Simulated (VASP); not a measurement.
OSZICAR of a VASP run on Zn$_{32}$HS$_{32}$:

### OSZICAR
```
       N       E                     dE             d eps       ncg     rms          rms(c)
DAV:   1     0.752908833396E+04    0.75291E+04   -0.21937E+05  1384   0.194E+03
DAV:   2     0.147501473439E+04   -0.60541E+04   -0.58615E+04  1384   0.540E+02
DAV:   3    -0.399835295023E+02   -0.15150E+04   -0.14098E+04  1492   0.215E+02
DAV:   4    -0.228480902627E+03   -0.18850E+03   -0.18514E+03  1592   0.782E+01
DAV:   5    -0.235451115061E+03   -0.69702E+01   -0.69265E+01  1552   0.150E+01    0.391E+01
RMM:   6    -0.223161370422E+03    0.12290E+02   -0.38870E+01  1384   0.133E+01    0.302E+01
RMM:   7    -0.223427476701E+03   -0.26611E+00   -0.13571E+01  1388   0.692E+00    0.142E+01
RMM:   8    -0.222834002869E+03    0.59347E+00   -0.50829E+00  1384   0.321E+00    0.518E+00
RMM:   9    -0.222827252790E+03    0.67501E-02   -0.15078E+00  1393   0.189E+00    0.578E+00
RMM:  10    -0.222338038503E+03    0.48921E+00   -0.24989E-01  1421   0.990E-01    0.227E+00
RMM:  11    -0.222378827741E+03   -0.40789E-01   -0.18832E-01  1393   0.624E-01    0.158E+00
RMM:  12    -0.222369768452E+03    0.90593E-02   -0.41293E-02  1417   0.357E-01    0.269E+00
RMM:  13    -0.222448366200E+03   -0.78598E-01   -0.23953E-02  1450   0.187E-01    0.265E+00
RMM:  14    -0.222499295682E+03   -0.50929E-01   -0.15748E-02  1412   0.121E-01    0.229E+00
RMM:  15    -0.222565053961E+03   -0.65758E-01   -0.78938E-02  1599   0.218E-01    0.136E+00
RMM:  16    -0.222552912946E+03    0.12141E-01   -0.11757E-02  1538   0.110E-01    0.104E+00
RMM:  17    -0.222536550590E+03    0.16362E-01   -0.74484E-03  1557   0.869E-02    0.778E-01
RMM:  18    -0.222530967302E+03    0.55833E-02   -0.59521E-03  1519   0.719E-02    0.501E-01
RMM:  19    -0.222524369837E+03    0.65975E-02   -0.67713E-03  1609   0.759E-02    0.218E-01
RMM:  20    -0.222523602429E+03    0.76741E-03   -0.11681E-03  1446   0.377E-02    0.190E-01
RMM:  21    -0.222522480507E+03    0.11219E-02   -0.89222E-04  1495   0.328E-02    0.106E-01
RMM:  22    -0.222522058844E+03    0.42166E-03   -0.45814E-04  1430   0.214E-02    0.481E-02
RMM:  23    -0.222521944007E+03    0.11484E-03   -0.21346E-04  1205   0.149E-02    0.167E-02
RMM:  24    -0.222521947443E+03   -0.34357E-05   -0.39898E-05   949   0.881E-03
   1 F= -.22252195E+03 E0= -.22248345E+03  d E =-.222522E+03  mag=     1.0000
       N       E                     dE             d eps       ncg     rms          rms(c)
DAV:   1    -0.222571446006E+03   -0.49502E-01   -0.13694E+01  1504   0.614E+00    0.186E+00
RMM:   2    -0.222612707729E+03   -0.41262E-01   -0.45457E-01  1384   0.127E+00    0.547E-01
RMM:   3    -0.222619323895E+03   -0.66162E-02   -0.85569E-02  1403   0.560E-01    0.439E-01
RMM:   4    -0.222620584373E+03   -0.12605E-02   -0.20964E-02  1456   0.295E-01    0.421E-01
RMM:   5    -0.222620055829E+03    0.52854E-03   -0.49350E-03  1384   0.153E-01    0.125E-01
RMM:   6    -0.222620279209E+03   -0.22338E-03   -0.20681E-03  1384   0.727E-02    0.822E-02
RMM:   7    -0.222620232704E+03    0.46505E-04   -0.29904E-04  1357   0.332E-02    0.500E-02
RMM:   8    -0.222620208625E+03    0.24079E-04   -0.24765E-04  1349   0.258E-02    0.221E-02
RMM:   9    -0.222620212705E+03   -0.40802E-05   -0.50562E-05  1094   0.162E-02
   2 F= -.22262021E+03 E0= -.22258168E+03  d E =-.982653E-01  mag=     1.0000
       N       E                     dE             d eps       ncg     rms          rms(c)
DAV:   1    -0.222619503819E+03    0.70481E-03   -0.69234E+00  1488   0.438E+00    0.126E+00
RMM:   2    -0.222639018742E+03   -0.19515E-01   -0.21685E-01  1384   0.897E-01    0.378E-01
RMM:   3    -0.222641959384E+03   -0.29406E-02   -0.38899E-02  1390   0.388E-01    0.275E-01
RMM:   4    -0.222642556500E+03   -0.59712E-03   -0.95476E-03  1451   0.206E-01    0.273E-01
RMM:   5    -0.222642330983E+03    0.22552E-03   -0.21457E-03  1384   0.105E-01    0.850E-02
RMM:   6    -0.222642424457E+03   -0.93474E-04   -0.91033E-04  1381   0.493E-02    0.541E-02
RMM:   7    -0.222642402648E+03    0.21809E-04   -0.13397E-04  1248   0.224E-02    0.304E-02
RMM:   8    -0.222642396603E+03    0.60447E-05   -0.10111E-04  1194   0.169E-02    0.131E-02
RMM:   9    -0.222642398222E+03   -0.16188E-05   -0.22562E-05   881   0.112E-02
   3 F= -.22264240E+03 E0= -.22260384E+03  d E =-.120451E+00  mag=     1.0000
       N       E                     dE             d eps       ncg     rms          rms(c)
DAV:   1    -0.222642416066E+03   -0.19462E-04   -0.27649E-02  1520   0.276E-01    0.786E-02
RMM:   2    -0.222642495374E+03   -0.79309E-04   -0.87187E-04  1382   0.571E-02    0.250E-02
RMM:   3    -0.222642506962E+03   -0.11588E-04   -0.15507E-04  1241   0.243E-02    0.159E-02
RMM:   4    -0.222642509273E+03   -0.23106E-05   -0.37819E-05   995   0.133E-02
   4 F= -.22264251E+03 E0= -.22260395E+03  d E =-.120562E+00  mag=     1.0000
       N       E                     dE             d eps       ncg     rms          rms(c)
DAV:   1    -0.222648830939E+03   -0.63240E-02   -0.21366E+00  1424   0.260E+00    0.386E-01
RMM:   2    -0.222650793500E+03   -0.19626E-02   -0.22430E-02  1384   0.297E-01    0.112E-01
RMM:   3    -0.222651170622E+03   -0.37712E-03   -0.40539E-03  1400   0.124E-01    0.105E-01
RMM:   4    -0.222651205515E+03   -0.34892E-04   -0.79476E-04  1441   0.642E-02    0.933E-02
RMM:   5    -0.222651176884E+03    0.28630E-04   -0.25200E-04  1380   0.330E-02    0.237E-02
RMM:   6    -0.222651186042E+03   -0.91576E-05   -0.63443E-05  1131   0.148E-02
   5 F= -.22265119E+03 E0= -.22261262E+03  d E =-.867677E-02  mag=     1.0000
       N       E                     dE             d eps       ncg     rms          rms(c)
DAV:   1    -0.222647734507E+03    0.34424E-02   -0.91613E+00  1440   0.538E+00    0.817E-01
RMM:   2    -0.222656281884E+03   -0.85474E-02   -0.98381E-02  1384   0.626E-01    0.234E-01
RMM:   3    -0.222657955938E+03   -0.16741E-02   -0.18095E-02  1405   0.264E-01    0.222E-01
RMM:   4    -0.222658110289E+03   -0.15435E-03   -0.35263E-03  1435   0.137E-01    0.199E-01
RMM:   5    -0.222657984908E+03    0.12538E-03   -0.11807E-03  1384   0.697E-02    0.498E-02
RMM:   6    -0.222658023405E+03   -0.38496E-04   -0.27905E-04  1385   0.315E-02    0.513E-02
RMM:   7    -0.222657991604E+03    0.31800E-04   -0.65303E-05  1190   0.160E-02    0.243E-02
RMM:   8    -0.222657988999E+03    0.26046E-05   -0.88641E-05  1167   0.140E-02
   6 F= -.22265799E+03 E0= -.22261943E+03  d E =-.154797E-01  mag=     1.0000
       N       E                     dE             d eps       ncg     rms          rms(c)
DAV:   1    -0.222659782121E+03   -0.17905E-02   -0.28456E+00  1464   0.300E+00    0.383E-01
RMM:   2    -0.222661949144E+03   -0.21670E-02   -0.23909E-02  1384   0.312E-01    0.111E-01
RMM:   3    -0.222662391303E+03   -0.44216E-03   -0.44583E-03  1408   0.131E-01    0.112E-01
RMM:   4    -0.222662422072E+03   -0.30769E-04   -0.78201E-04  1428   0.662E-02    0.957E-02
RMM:   5    -0.222662397093E+03    0.24979E-04   -0.29186E-04  1384   0.356E-02    0.233E-02
RMM:   6    -0.222662407908E+03   -0.10816E-04   -0.65770E-05  1152   0.156E-02    0.249E-02
RMM:   7    -0.222662400572E+03    0.73360E-05   -0.12882E-05   808   0.763E-03
   7 F= -.22266240E+03 E0= -.22262384E+03  d E =-.441157E-02  mag=     1.0000
       N       E                     dE             d eps       ncg     rms          rms(c)
DAV:   1    -0.222662363773E+03    0.44135E-04   -0.11492E+00  1448   0.191E+00    0.250E-01
RMM:   2    -0.222663266334E+03   -0.90256E-03   -0.99497E-03  1384   0.200E-01    0.714E-02
RMM:   3    -0.222663449396E+03   -0.18306E-03   -0.18429E-03  1405   0.844E-02    0.723E-02
RMM:   4    -0.222663462644E+03   -0.13248E-04   -0.32619E-04  1428   0.423E-02    0.616E-02
RMM:   5    -0.222663452285E+03    0.10359E-04   -0.11744E-04  1343   0.228E-02    0.149E-02
RMM:   6    -0.222663456860E+03   -0.45743E-05   -0.27388E-05   903   0.100E-02
   8 F= -.22266346E+03 E0= -.22262489E+03  d E =-.546786E-02  mag=     1.0000
       N       E                     dE             d eps       ncg     rms          rms(c)
DAV:   1    -0.222663349823E+03    0.10246E-03   -0.17631E-01  1536   0.748E-01    0.104E-01
RMM:   2    -0.222663485023E+03   -0.13520E-03   -0.15806E-03  1384   0.786E-02    0.303E-02
RMM:   3    -0.222663517682E+03   -0.32659E-04   -0.31756E-04  1416   0.337E-02    0.284E-02
RMM:   4    -0.222663519334E+03   -0.16515E-05   -0.50133E-05  1082   0.170E-02
   9 F= -.22266352E+03 E0= -.22262496E+03  d E =-.553033E-02  mag=     1.0000
       N       E                     dE             d eps       ncg     rms          rms(c)
DAV:   1    -0.222663863796E+03   -0.34611E-03   -0.87635E-01  1424   0.168E+00    0.301E-01
RMM:   2    -0.222664930833E+03   -0.10670E-02   -0.12367E-02  1384   0.214E-01    0.776E-02
RMM:   3    -0.222665132923E+03   -0.20209E-03   -0.22108E-03  1391   0.913E-02    0.756E-02
RMM:   4    -0.222665152657E+03   -0.19734E-04   -0.44181E-04  1451   0.464E-02    0.669E-02
RMM:   5    -0.222665137412E+03    0.15246E-04   -0.12573E-04  1343   0.249E-02    0.164E-02
RMM:   6    -0.222665142841E+03   -0.54295E-05   -0.36329E-05   996   0.111E-02
  10 F= -.22266514E+03 E0= -.22262658E+03  d E =-.162351E-02  mag=     1.0000
```

Question: Which electronic solver shows in the log?

Answer: It is blocked Davidson (ALGO = Normal, or the opening steps of other solvers) and then RMM-DIIS (ALGO = Fast or VeryFast). The INCAR had ALGO = Fast.

Question: How was spin treated?

Answer: Collinear spin (ISPIN = 2): the summary line carries one mag value, 1.00 μB in the cell.

Question: Can the final energy be trusted as converged?

Answer: The run converged. It stopped with EDIFF = 1E-5, NELM = 100, NSW = 60 and EDIFFG = -0.03 after 10 ionic steps (PBE GGA, plane waves, VASP's PBE PAW potentials (set 64)). The cell is charged, with a uniform compensating background. The supercell is sampled at Γ alone, which is coarse: total energies, pressure and levels can be off, energies of defects by several tenths of an eV.

The cell is a supercell with a defect, built from ZnS (zinc blende): H_i, charge +2. Hydrogen has only one electron to give, so at least one hole sits in the host's valence states, and the energy is not that of a true +2 state of the hydrogen. The total moment is imposed (NUPDOWN), so this need not be the lowest spin state.
